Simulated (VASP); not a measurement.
All values below come from RPBE GGA, VASP's PBE PAW potentials (set 64) (plane waves; VASP).

Input for VASP

**INCAR**
```
ISIF = 2   ! forces and stress, cell fixed
ENCUT = 520   ! plane-wave cut-off (eV)
LWAVE = .FALSE.
GGA = RP
ISMEAR = 0   ! Gaussian
LMAXMIX = 4   ! l cut-off of mixed one-centre charges
ALGO = Normal
LASPH = .TRUE.
PREC = Accurate
SYSTEM = PbTe
SIGMA = 0.05   ! width (eV)
NELM = 100
LCHARG = .FALSE.
EDIFF = 1E-7
LREAL = .FALSE.   ! projection in real space or not
```

### KPOINTS
```
Regular mesh
0
gamma
 7 7 7
```

File POSCAR:
```
PbTe
1
    0.0000000000     3.3911355247     3.3911355247
    3.3911355247     0.0000000000     3.3911355247
    3.3911355247     3.3911355247     0.0000000000
Te Pb
1 1
Direct
  0.5000000000   0.5000000000   0.5000000000
  0.0000000000   0.0000000000   0.0000000000
```

POTCAR, in this order: Te Pb_d (PBE.64 set). Program: vasp_std.

The resulting files:

**OUTCAR**
```
 ion  position               nearest neighbor table
   1  0.500  0.500  0.500-   2 3.39   2 3.39   2 3.39   2 3.39   2 3.39   2 3.39
   2  0.000  0.000  0.000-   1 3.39   1 3.39   1 3.39   1 3.39   1 3.39   1 3.39
  LATTYP: Found a face centered cubic cell.
 ALAT       =     6.7822710494
 Subroutine PRICEL returns:
 Original cell was already a primitive cell.
 Subroutine GETGRP returns: Found 48 space group operations
The static configuration has the point symmetry O_h .
The dynamic configuration has the point symmetry O_h .
 Subroutine INISYM returns: Found 48 space group operations
 Subroutine IBZKPT returns following result:
 Found     20 irreducible k-points:

 Following reciprocal coordinates:
            Coordinates               Weight
  0.000000  0.000000  0.000000      1.000000
  0.142857  0.000000  0.000000      8.000000
  0.285714  0.000000  0.000000      8.000000
  0.428571  0.000000  0.000000      8.000000
  0.142857  0.142857  0.000000      6.000000
  0.285714  0.142857  0.000000     24.000000
  0.428571  0.142857  0.000000     24.000000
 -0.428571  0.142857  0.000000     24.000000
 -0.285714  0.142857  0.000000     24.000000
 -0.142857  0.142857  0.000000     12.000000
  0.285714  0.285714  0.000000      6.000000
  0.428571  0.285714  0.000000     24.000000
 -0.428571  0.285714  0.000000     24.000000
 -0.285714  0.285714  0.000000     12.000000
  0.428571  0.428571  0.000000      6.000000
 -0.428571  0.428571  0.000000     12.000000
  0.428571  0.285714  0.142857     24.000000
 -0.428571  0.285714  0.142857     48.000000
 -0.428571  0.428571  0.142857     24.000000
 -0.285714  0.428571  0.142857     24.000000
   k-points           NKPTS =     20   k-points in BZ     NKDIM =     20   number of bands    NBANDS=     14
   number of dos      NEDOS =    301   number of ions     NIONS =      2
   total plane-waves  NPLWV =  46656
   dimension x,y,z NGX =    36 NGY =   36 NGZ =   36
...
```

OSZICAR:
```
       N       E                     dE             d eps       ncg     rms          rms(c)
DAV:   1     0.154122641672E+03    0.15412E+03   -0.91546E+03   560   0.135E+03
DAV:   2     0.456189654175E+01   -0.14956E+03   -0.14729E+03   584   0.332E+02
DAV:   3    -0.669965684444E+01   -0.11262E+02   -0.10934E+02   716   0.975E+01
DAV:   4    -0.700340510010E+01   -0.30375E+00   -0.30364E+00   680   0.201E+01
DAV:   5    -0.701368252090E+01   -0.10277E-01   -0.10277E-01   784   0.308E+00    0.269E+00
DAV:   6    -0.681378030474E+01    0.19990E+00   -0.51409E-01   682   0.482E+00    0.159E+00
DAV:   7    -0.681276191942E+01    0.10184E-02   -0.12891E-01   692   0.181E+00    0.923E-01
DAV:   8    -0.681870784996E+01   -0.59459E-02   -0.18345E-02   578   0.154E+00    0.161E-01
DAV:   9    -0.681830140027E+01    0.40645E-03   -0.26801E-03   756   0.536E-01    0.634E-02
DAV:  10    -0.681850074935E+01   -0.19935E-03   -0.41187E-04   590   0.123E-01    0.302E-02
DAV:  11    -0.681853825779E+01   -0.37508E-04   -0.79203E-05   626   0.689E-02    0.516E-03
DAV:  12    -0.681854089360E+01   -0.26358E-05   -0.58810E-06   698   0.269E-02    0.650E-03
DAV:  13    -0.681854125594E+01   -0.36235E-06   -0.21035E-06   578   0.815E-03    0.310E-03
DAV:  14    -0.681854164328E+01   -0.38734E-06   -0.61882E-07   694   0.830E-03    0.184E-03
DAV:  15    -0.681854154490E+01    0.98379E-07   -0.21203E-07   462   0.428E-03
   1 F= -.68185415E+01 E0= -.68185415E+01  d E =-.317013E-14
```

### OUTCAR
```
------------------------ aborting loop because EDIFF is reached ----------------------------------------
  FORCE on cell =-STRESS in cart. coord.  units (eV):
  Direction    XX          YY          ZZ          XY          YZ          ZX
  --------------------------------------------------------------------------------------
  Total       -0.8453064     -0.8453064     -0.8453064      0.0000000      0.0000000     -0.0000000
  in kB      -17.3643802    -17.3643802    -17.3643802      0.0000000      0.0000000     -0.0000000
  external PRESSURE =     -17.3643802 kB  Pullay stress =       0.0000000 kB
  volume of cell :       77.99
      direct lattice vectors                 reciprocal lattice vectors
     0.000000000  3.391135525  3.391135525    -0.147443237  0.147443237  0.147443237
     3.391135525  0.000000000  3.391135525     0.147443237 -0.147443237  0.147443237
     3.391135525  3.391135525  0.000000000     0.147443237  0.147443237 -0.147443237
  FREE ENERGIE OF THE ION-ELECTRON SYSTEM (eV)
  ---------------------------------------------------
  free  energy   TOTEN  =        -6.8185415449 eV

  energy  without entropy=       -6.8185415449  energy(sigma->0) =       -6.81854154
```
(Selected blocks of OUTCAR.)

**OUTCAR**
```
 val. band max:        3.9521323206   @ k =   0.4286   0.0000   0.0000

 cond. band min:       5.1943560633   @ k =   0.4286   0.0000   0.0000


 Fermi energy:         4.2073945573

 k-point     1 :       0.0000    0.0000    0.0000
  band No.  band energies     occupation
      1     -12.6298      2.00000
      2     -12.6298      2.00000
      3     -12.6298      2.00000
      4     -12.6264      2.00000
      5     -12.6264      2.00000
      6      -6.8935      2.00000
      7      -1.8947      2.00000
      8       3.1711      2.00000
      9       3.1711      2.00000
     10       3.1711      2.00000
     11       7.9378      0.00000
     12       7.9378      0.00000
     13       7.9378      0.00000
     14      10.1515      0.00000

 k-point     2 :       0.1429    0.0000    0.0000
  band No.  band energies     occupation
      1     -12.6294      2.00000
      2     -12.6293      2.00000
      3     -12.6293      2.00000
      4     -12.6265      2.00000
      5     -12.6265      2.00000
      6      -6.7538      2.00000
      7      -2.2390      2.00000
      8       3.2154      2.00000
      9       3.2154      2.00000
     10       3.3286      2.00000
     11       7.1361      0.00000
     12       7.3524      0.00000
     13       7.3524      0.00000
     14      10.0465      0.00000

 k-point     3 :       0.2857    0.0000    0.0000
  band No.  band energies     occupation
      1     -12.6317      2.00000
      2     -12.6317      2.00000
      3     -12.6286      2.00000
      4     -12.6231      2.00000
      5     -12.6231      2.00000
      6      -6.3666      2.00000
      7      -3.0303      2.00000
      8       3.3482      2.00000
      9       3.3482      2.00000
     10       3.6473      2.00000
     11       5.9819      0.00000
     12       6.3854      0.00000
     13       6.3854      0.00000
     14      10.4974      0.00000

 k-point     4 :       0.4286    0.0000    0.0000
  band No.  band energies     occupation
...
```

Unless said otherwise, spin-orbit coupling is left out, though it shifts the bands of the heavy elements here.

The compound is PbTe in the rock salt structure. This cell is one point of a volume scan, at 1.06 of the reference volume. The band edges printed above are those of the mesh points only: the 7×7×7 mesh misses L (0.5, 0, 0), where PbTe has its direct gap, so they give too wide a gap.
